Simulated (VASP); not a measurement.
# TiCl2 (R-3m) in VASP: single point with r2SCAN

Aim: the single point of TiCl2 with r2SCAN.

Everything below comes from runs of VASP 6.6.1. Logs are shortened: lines on timing, memory, paths and dates and some standing lists are left out, and cuts for length are marked.

### 1 The cell of the first run

The structure is trigonal, space group R-3m (No. 166). Conventional cell: a = 4.427 Å, b = 4.427 Å, c = 10.902 Å, α = 90.00°, β = 90.00°, γ = 120.00°. Within 3.6 Å of Ti (site symmetry -3m) lie 8 Cl at 2.71 to 2.73 Å. Within 3.6 Å of Cl (site symmetry 3m) lie 4 Ti at 2.71 to 2.73 Å and 6 Cl at 3.13 to 3.14 Å.

### 2 Single point, r2SCAN, collinear spin

Contents of POSCAR:

```
TiCl2
1.0
    0.0000000000      3.1300553151      3.1300553151
    3.1300553151      0.0000000000      3.1300553151
    6.2830034313      6.2830034313     -0.0228928010
Ti Cl
2 4
Direct
    1.0000000000      0.0000000000      0.0000000000
    1.0000000000      0.0000000000      0.5000000000
    0.2500897582      0.2500897582      0.1248653627
    0.7499102418      0.7499102418      0.3751346373
    0.2500897582      0.2500897582      0.6248653627
    0.7499102418      0.7499102418      0.8751346373
```

Contents of INCAR.step1:

```
PREC = Accurate
ENCUT = 520
ISMEAR = 0
SIGMA = 0.02
LREAL = F
LASPH = T
NELM = 150
ISPIN = 2
MAGMOM = 1 -1 0 0 0 0
LMAXMIX = 4
NBANDS = 39
GGA = PE
ALGO = Normal
EDIFF = 1E-4
LWAVE = T
LCHARG = F
```

Contents of INCAR.step2:

```
PREC = Accurate
ENCUT = 520
EDIFF = 1E-6
ISMEAR = 0
SIGMA = 0.02
LREAL = F
LASPH = T
NELM = 150
ALGO = Normal
ISIF = 2
LWAVE = F
LCHARG = T
ISPIN = 2
MAGMOM = 1 -1 0 0 0 0
LORBIT = 11
LMAXMIX = 4
METAGGA = R2SCAN
LMIXTAU = T
LELF = T
LVHAR = T
NBANDS = 39
ISTART = 1
```

Contents of KPOINTS:

```
regular mesh
0
Gamma
  8 8 4
```

Potentials or basis: VASP PAW PBE potentials, release 64 (Ti_sv, Cl).

Started as:

```bash
cat potpaw_PBE.64/Ti_sv/POTCAR potpaw_PBE.64/Cl/POTCAR > POTCAR
cp INCAR.step1 INCAR
mpirun -np 1 vasp_std > vasp.out
cp INCAR.step2 INCAR
mpirun -np 1 vasp_std > vasp.out
```

OUTCAR:

```text
PREC = Accurate
   ENCUT = 520
   EDIFF = 1E-6
   ISMEAR = 0
   LREAL = F
   LASPH = T
   NELM = 150
   ISIF = 2
   ISPIN = 2
   LORBIT = 11
   METAGGA = R2SCAN
   ISTART = 1

 ion  position               nearest neighbor table
   1  0.000  0.000  0.000-   6 2.71   6 2.71   3 2.71   3 2.71   3 2.71   6 2.71   5 2.73   4 2.73

   2  0.000  0.000  0.500-   4 2.71   4 2.71   5 2.71   5 2.71   4 2.71   5 2.71   3 2.73   6 2.73

   3  0.250  0.250  0.125-   1 2.71   1 2.71   1 2.71   2 2.73
   4  0.750  0.750  0.375-   2 2.71   2 2.71   2 2.71   1 2.73
   5  0.250  0.250  0.625-   2 2.71   2 2.71   2 2.71   1 2.73
   6  0.750  0.750  0.875-   1 2.71   1 2.71   1 2.71   2 2.73
[... 7 lines left out ...]
 A1 = (   6.2830034313,   3.1529481162,  -3.1529481161)
 A2 = (   3.1529481162,   3.1529481162,  -6.2830034312)
 A3 = (   3.1529481162,   6.2830034313,  -3.1529481161)

Analysis of symmetry for initial positions (statically):
=====================================================================
 Subroutine PRICEL returns following result:

  LATTYP: Found a trigonal (rhomboedric) cell.
 ALAT       =     4.4427690778
 COS(alpha) =     0.5036402648
[... 12 lines left out ...]
 Subroutine GETGRP returns: Found 12 space group operations
 (whereof 12 operations were pure point group operations)
 out of a pool of 12 trial point group operations.

The static configuration has the point symmetry D_3d.

Analysis of symmetry for dynamics (positions and initial velocities):
=====================================================================
 Subroutine PRICEL returns following result:

  LATTYP: Found a trigonal (rhomboedric) cell.
 ALAT       =     4.4427690778
 COS(alpha) =     0.5036402648
[... 12 lines left out ...]
 Subroutine GETGRP returns: Found 12 space group operations
 (whereof 12 operations were pure point group operations)
 out of a pool of 12 trial point group operations.

The dynamic configuration has the point symmetry D_3d.

Analysis of structural, dynamic, and magnetic symmetry:
=====================================================================
 Subroutine PRICEL returns following result:

  LATTYP: Found a trigonal (rhomboedric) cell.
 ALAT       =     4.4427690778
 COS(alpha) =     0.5036402648
[... 12 lines left out ...]
 Subroutine GETGRP returns: Found 12 space group operations
 (whereof 12 operations were pure point group operations)
 out of a pool of 12 trial point group operations.

The overall configuration has the point symmetry D_3d.

 Subroutine INISYM returns: Found 12 space group operations
 (whereof 12 operations are pure point group operations),
 and found     2 'primitive' translations

[... 138 lines left out ...]
  ---------------------------------------------------
  ext. energy  EPLUGINS =         0.00000000
  ---------------------------------------------------
  free energy    TOTEN  =       -59.72521988 eV

  energy without entropy =      -59.72521988  energy(sigma->0) =      -59.72521988

 E-fermi :   5.5051     XC(G=0): -10.1816

 val. band max:        5.3598454664   @ k =  -0.2500   0.2500   0.0000
 cond. band min:       7.3115960917   @ k =   0.5000   0.0000  -0.0000
 fundamental gap:      1.9517506253
 Fermi energy:         5.5050631859

 spin component 1

 k-point     1 :       0.0000    0.0000    0.0000
  band No.  band energies     occupation
      1     -54.1758      1.00000
      2     -52.3491      1.00000
      3     -29.5161      1.00000
      4     -29.5002      1.00000
      5     -29.4998      1.00000
      6     -27.6271      1.00000
[... 973 lines left out ...]
     37      11.4627      0.00000
     38      11.6591      0.00000

 [... further k-points ...]

 spin component 2

 k-point     1 :       0.0000    0.0000    0.0000
  band No.  band energies     occupation
      1     -54.1758      1.00000
      2     -52.3491      1.00000
      3     -29.5161      1.00000
      4     -29.5002      1.00000
      5     -29.4998      1.00000
      6     -27.6271      1.00000
[... 973 lines left out ...]
     37      11.4627      0.00000
     38      11.6591      0.00000

 [... further k-points ...]

 [bands above 38 left out]

------------------------ aborting loop because EDIFF is reached ----------------------------------------

  FORCE on cell =-STRESS in cart. coord.  units (eV):
  Direction    XX          YY          ZZ          XY          YZ          ZX
  --------------------------------------------------------------------------------------
  -------------------------------------------------------------------------------------
  Total        0.0354327      0.0354327      0.0354327      0.0069186     -0.0069186     -0.0069186
  in kB        0.4602813      0.4602813      0.4602813      0.0898749     -0.0898749     -0.0898749
  external PRESSURE =       0.4602813 kB  Pullay stress =       0.0000000 kB

 VOLUME and BASIS-vectors are now :
 -----------------------------------------------------------------------------
  energy-cutoff  :      520.00
  volume of cell :      123.34
      direct lattice vectors                 reciprocal lattice vectors
     0.000000000  3.130055315  3.130055315    -0.159451097  0.160032075  0.159451097
     3.130055315  0.000000000  3.130055315     0.160032075 -0.159451097  0.159451097
     6.283003431  6.283003431 -0.022892801     0.079435060  0.079435060 -0.079435060

 POSITION                                       TOTAL-FORCE (eV/Angst)
 -----------------------------------------------------------------------------------
      0.00000      0.00000      0.00000         0.000000      0.000000      0.000000
      3.14150      3.14150     -0.01145         0.000000      0.000000      0.000000
      1.56732      1.56732      1.56273        -0.002193     -0.002193      0.002193
      4.70423      4.70423      4.68593         0.002193      0.002193     -0.002193
      4.70883      4.70883      1.55128        -0.002193     -0.002193      0.002193
      7.84573      7.84573      4.67449         0.002193      0.002193     -0.002193
 -----------------------------------------------------------------------------------
    total drift:                               -0.000000     -0.000000     -0.000000

  FREE ENERGIE OF THE ION-ELECTRON SYSTEM (eV)
  ---------------------------------------------------
  free  energy   TOTEN  =       -59.7252198782 eV

  energy  without entropy=      -59.7252198782  energy(sigma->0) =      -59.72521988

 total charge

# of ion       s       p       d       tot
------------------------------------------
    1        2.080   6.020   1.949  10.049
    2        2.080   6.020   1.949  10.049
    3        1.607   3.600   0.000   5.206
    4        1.607   3.600   0.000   5.206
    5        1.607   3.600   0.000   5.206
    6        1.607   3.600   0.000   5.206
--------------------------------------------------
tot         10.586  26.439   3.899  40.923

 magnetization (x)

# of ion       s       p       d       tot
------------------------------------------
    1        0.014   0.008   1.631   1.653
    2       -0.014  -0.008  -1.631  -1.653
    3       -0.000  -0.012   0.000  -0.012
    4        0.000   0.012   0.000   0.012
    5        0.000   0.012   0.000   0.012
    6       -0.000  -0.012   0.000  -0.012
--------------------------------------------------
tot          0.000   0.000   0.000   0.000
```

OUTCAR.step1:

```text
PREC = Accurate
   ENCUT = 520
   ISMEAR = 0
   LREAL = F
[... 2258 lines left out ...]
      1.56732      1.56732      1.56273        -0.007873     -0.007873      0.007873
      4.70423      4.70423      4.68593         0.007873      0.007873     -0.007873
      4.70883      4.70883      1.55128        -0.007873     -0.007873      0.007873
      7.84573      7.84573      4.67449         0.007873      0.007873     -0.007873
 -----------------------------------------------------------------------------------
    total drift:                               -0.000000     -0.000000     -0.000000

  FREE ENERGIE OF THE ION-ELECTRON SYSTEM (eV)
  ---------------------------------------------------
  free  energy   TOTEN  =       -30.0468432712 eV

  energy  without entropy=      -30.0468432712  energy(sigma->0) =      -30.04684327
```

OSZICAR.step1:

```text
N       E                     dE             d eps       ncg     rms          rms(c)
DAV:   1     0.602322171063E+03    0.60232E+03   -0.24108E+04  5460   0.136E+03
DAV:   2     0.505862004908E+02   -0.55174E+03   -0.52281E+03  5646   0.391E+02
DAV:   3    -0.270226590333E+02   -0.77609E+02   -0.75398E+02  7976   0.137E+02
DAV:   4    -0.312532759860E+02   -0.42306E+01   -0.41777E+01  8262   0.304E+01
DAV:   5    -0.314640459072E+02   -0.21077E+00   -0.21010E+00  7679   0.523E+00    0.121E+01
DAV:   6    -0.298661653570E+02    0.15979E+01   -0.20022E+01  7312   0.222E+01    0.861E+00
DAV:   7    -0.299309302551E+02   -0.64765E-01   -0.11482E+00  6448   0.795E+00    0.441E+00
DAV:   8    -0.300204835679E+02   -0.89553E-01   -0.21707E-01  6617   0.286E+00    0.237E+00
DAV:   9    -0.300412884729E+02   -0.20805E-01   -0.54282E-02  6617   0.130E+00    0.616E-01
DAV:  10    -0.300451304631E+02   -0.38420E-02   -0.80915E-03  7373   0.524E-01    0.182E-01
DAV:  11    -0.300463155270E+02   -0.11851E-02   -0.11264E-03  7381   0.180E-01    0.837E-02
DAV:  12    -0.300467575156E+02   -0.44199E-03   -0.41455E-04  5655   0.998E-02    0.448E-02
DAV:  13    -0.300468432712E+02   -0.85756E-04   -0.43882E-05  4354   0.396E-02
   1 F= -.30046843E+02 E0= -.30046843E+02  d E =-.903518E-16  mag=     0.0000
```

It took 31 min on 1 thread of Oxide Virtual Turin-like, shared host; peak memory 0.5 GiB.

What came out:

```yaml
Free_energy: -59.7252 eV
Pressure: 0.0 GPa
Largest_force: 0.004 eV/Å
Band_gap_on_the_k_mesh: 1.95 eV
Net_moment: 0.00 μB per cell
Site_moments: Ti +1.65, -1.65; Cl -0.01, +0.01 (each value once) μB
Valence_electrons_inside_the_program's_atomic_spheres: Ti 10.05; Cl 5.21
```

Forces on the atoms (eV/Å):
```
Ti   0.000  0.000  0.000
Ti   0.000  0.000  0.000
Cl  -0.002 -0.002  0.002
Cl   0.002  0.002 -0.002
Cl  -0.002 -0.002  0.002
Cl   0.002  0.002 -0.002
```

Caveat: the PAW data sets were made with another functional, which shifts forces and pressure a little. A k mesh can miss the band edges.
